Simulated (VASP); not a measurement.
These are LDA (Ceperley-Alder, Perdew-Zunger), VASP's LDA PAW potentials (set 64) (plane waves; VASP) values and carry that method's errors.

The input files of a VASP run:

### INCAR
```
# general
SYSTEM  = Bi
PREC    = Accurate
ENCUT   = 500
LREAL   = .FALSE.
LASPH   = .TRUE.

# electronic loop
EDIFF   = 1E-6
NELM    = 100
ALGO    = Normal
LMAXMIX = 4

# smearing
ISMEAR  = 1
SIGMA   = 0.1

# ions
IBRION  = 2
NSW     = 40
ISIF    = 3
EDIFFG  = -0.02
PSTRESS = 50

# output
LWAVE   = .FALSE.
LCHARG  = .FALSE.
```

File POSCAR:
```
Bi
1.0
  3.8869783391  -2.2014777425  -0.0479139997
  3.8869783391   2.2014777425  -0.0479139997
  2.6847265718   0.0000000000   3.5706643575
Bi
2
direct
  0.2411602140   0.2411602140   0.2411602140
  0.7588397860   0.7588397860   0.7588397860
```

File KPOINTS:
```
Automatic
0
gamma
10 10 10
```

POTCAR, in this order: Bi_d (LDA.64 set). Program: vasp_std.

The run wrote:

File OSZICAR:
```
       N       E                     dE             d eps       ncg     rms          rms(c)
DAV:   1     0.293522323635E+03    0.29352E+03   -0.16511E+04  4408   0.195E+03
DAV:   2     0.146627912616E+02   -0.27886E+03   -0.27476E+03  4417   0.464E+02
DAV:   3    -0.825131451182E+01   -0.22914E+02   -0.22510E+02  5169   0.155E+02
DAV:   4    -0.903937660835E+01   -0.78806E+00   -0.78554E+00  4979   0.310E+01
DAV:   5    -0.907991855765E+01   -0.40542E-01   -0.40540E-01  5973   0.635E+00    0.110E+00
DAV:   6    -0.906370460849E+01    0.16214E-01   -0.20738E-02  5501   0.170E+00    0.625E-01
DAV:   7    -0.905589595488E+01    0.78087E-02   -0.12741E-02  5615   0.143E+00    0.106E-01
DAV:   8    -0.905578207723E+01    0.11388E-03   -0.12942E-03  4851   0.496E-01    0.148E-02
DAV:   9    -0.905578113524E+01    0.94199E-06   -0.73379E-05  5851   0.106E-01    0.848E-03
DAV:  10    -0.905578107181E+01    0.63427E-07   -0.46300E-06  4705   0.215E-02
   1 F= -.71310436E+01 E0= -.71311988E+01  d E =-.713104E+01
       N       E                     dE             d eps       ncg     rms          rms(c)
DAV:   1    -0.907110500859E+01   -0.15324E-01   -0.95897E-01  4855   0.160E+01    0.961E-01
DAV:   2    -0.904261240765E+01    0.28493E-01   -0.58194E-02  4789   0.402E+00    0.390E-01
DAV:   3    -0.903739484158E+01    0.52176E-02   -0.23724E-02  5757   0.239E+00    0.459E-02
DAV:   4    -0.903741950060E+01   -0.24659E-04   -0.67806E-04  4542   0.274E-01    0.208E-02
DAV:   5    -0.903744200382E+01   -0.22503E-04   -0.15994E-04  5720   0.147E-01    0.150E-02
DAV:   6    -0.903743785049E+01    0.41533E-05   -0.18763E-05  5707   0.684E-02    0.117E-03
DAV:   7    -0.903743789402E+01   -0.43535E-07   -0.62249E-07  2390   0.855E-03
   2 F= -.71309917E+01 E0= -.71311273E+01  d E =0.519005E-04
       N       E                     dE             d eps       ncg     rms          rms(c)
DAV:   1    -0.905612786936E+01   -0.18690E-01   -0.25800E-01  4846   0.844E+00    0.492E-01
DAV:   2    -0.904862615090E+01    0.75017E-02   -0.15159E-02  4771   0.206E+00    0.201E-01
DAV:   3    -0.904722324287E+01    0.14029E-02   -0.64388E-03  5754   0.124E+00    0.244E-02
DAV:   4    -0.904722860388E+01   -0.53610E-05   -0.18492E-04  4561   0.147E-01    0.107E-02
DAV:   5    -0.904723404969E+01   -0.54458E-05   -0.44937E-05  5730   0.814E-02    0.822E-03
DAV:   6    -0.904723267841E+01    0.13713E-05   -0.60832E-06  4731   0.401E-02    0.640E-04
DAV:   7    -0.904723269257E+01   -0.14159E-07   -0.24281E-07  2282   0.538E-03
   3 F= -.71313739E+01 E0= -.71315202E+01  d E =-.330358E-03
```

File OUTCAR:
```
------------------------ aborting loop because EDIFF is reached ----------------------------------------
  FORCE on cell =-STRESS in cart. coord.  units (eV):
  Direction    XX          YY          ZZ          XY          YZ          ZX
  --------------------------------------------------------------------------------------
  Total        1.8864512      1.9401541      1.9342267      0.0000000      0.0000000     -0.0178429
  in kB       49.2325233     50.6340579     50.4793645      0.0000000      0.0000000     -0.4656623
  external PRESSURE =       0.1153152 kB  Pullay stress =      50.0000000 kB
  volume of cell :       61.39
      direct lattice vectors                 reciprocal lattice vectors
     3.879344215 -2.198639725 -0.048723811     0.127682873 -0.227413338 -0.095932271
     3.879344215  2.198639725 -0.048723811     0.127682873  0.227413338 -0.095932271
     2.678642306  0.000000000  3.565189715     0.003489966  0.000000000  0.277867858
 POSITION                                       TOTAL-FORCE (eV/Angst)
 -----------------------------------------------------------------------------------
      2.51667      0.00000      0.83615        -0.000699      0.000000     -0.000232
      7.92066      0.00000      2.63159         0.000699      0.000000      0.000232
 -----------------------------------------------------------------------------------
    total drift:                               -0.000000     -0.000000     -0.000000
  FREE ENERGIE OF THE ION-ELECTRON SYSTEM (eV)
  ---------------------------------------------------
  free  energy   TOTEN  =        -9.0472326926 eV

  energy  without entropy=       -9.0476714064  energy(sigma->0) =       -9.04737893
  enthalpy is  TOTEN    =        -7.1313739208 eV   P V=        1.9158587717

 reached required accuracy - stopping structural energy minimisation
```
(Selected blocks of OUTCAR.)

### CONTCAR
```
Bi
   1.00000000000000
     3.8793442149407262   -2.1986397252166188   -0.0487238106126371
     3.8793442149407262    2.1986397252166188   -0.0487238106126371
     2.6786423055899524    0.0000000000000000    3.5651897149211229
  Bi
     2
Direct
     0.2411220327270134    0.2411220327270134    0.2411220327275291
     0.7588779672729866    0.7588779672729866    0.7588779672724709
```

The compound is Bi in the a7 structure. This run relaxes it under an external pressure of 5 GPa, without spin–orbit coupling. Real bismuth has already changed to other phases at this pressure, so the a7 cell here isn't the stable structure. Symmetry was kept, so distortions that lower it aren't found.
